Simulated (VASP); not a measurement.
A VASP calculation is set up with these files.

**KPOINTS**
```
kpoints
0
gamma
 8 8 8
```

### INCAR
```
# general
SYSTEM   =  Be2C
PREC     =  Accurate
ENCUT    =  520   # plane-wave cut-off (eV)
LREAL    =  .FALSE.   # projection in real space or not
LASPH    =  .TRUE.

# electronic loop
EDIFF    =  1E-6
NELM     =  100   # most electronic steps
ALGO     =  Normal   # blocked Davidson
LMIXTAU  =  .TRUE.

# smearing
ISMEAR   =  0
SIGMA    =  0.05   # width (eV)

# functional
METAGGA  =  R2SCAN

# ions
IBRION   =  2
NSW      =  60
ISIF     =  3
EDIFFG   =  -0.02   # ionic stop

# output
LWAVE    =  .FALSE.
LCHARG   =  .FALSE.
```

POSCAR:
```
Be2C
1
   -0.0000000000     2.1548231991     2.1548231991
    2.1548231991     0.0000000000     2.1548231991
    2.1548231991     2.1548231991    -0.0000000000
Be C
2 1
Direct
  0.2500000000   0.2500000000   0.2500000000
  0.7500000000   0.7500000000   0.7500000000
  1.0000000000   0.0000000000   0.0000000000
```

POTCAR, in this order: Be C (PBE.64 set). Program: vasp_std.

**Question.** Translate this r2SCAN calculation to the unnamed code.

**Answer.** One equivalent input (not run):
Unnamed-code input:
```yaml
crystal:
  lattice:
    - [0.0000000, 2.1548232, 2.1548232]
    - [2.1548232, 0.0000000, 2.1548232]
    - [2.1548232, 2.1548232, 0.0000000]
  atoms:
    - { symbol: Be, position: [0.2500000, 0.2500000, 0.2500000] }
    - { symbol: Be, position: [0.7500000, 0.7500000, 0.7500000] }
    - { symbol: C, position: [1.0000000, 0.0000000, 0.0000000] }
kpoints:
  mp_grid: { grid: [8, 8, 8] }
hamiltonian:
  xc: r2scan
  pseudopotentials: { kind: paw }
scf:
  occupations: { method: gaussian, width: 0.05 }
  max_iter: 100
relax:
  max_steps: 60
  f_tol: 0.02
  cell: {}
output: { forces: true, stress: true, eigenvalues: true }
```
Limits of the translation: each code has its own PAW files, so the cut-off isn't converted (ENCUT is set for VASP's; basis.ecutwfc is left out, and the unnamed code then takes the one that its files recommend); the unnamed code stops its SCF on the density residual and VASP on the energy change (EDIFF).

The compound is Be2C in the antifluorite structure. This run relaxes it. Symmetry was kept, so distortions that lower it aren't found.
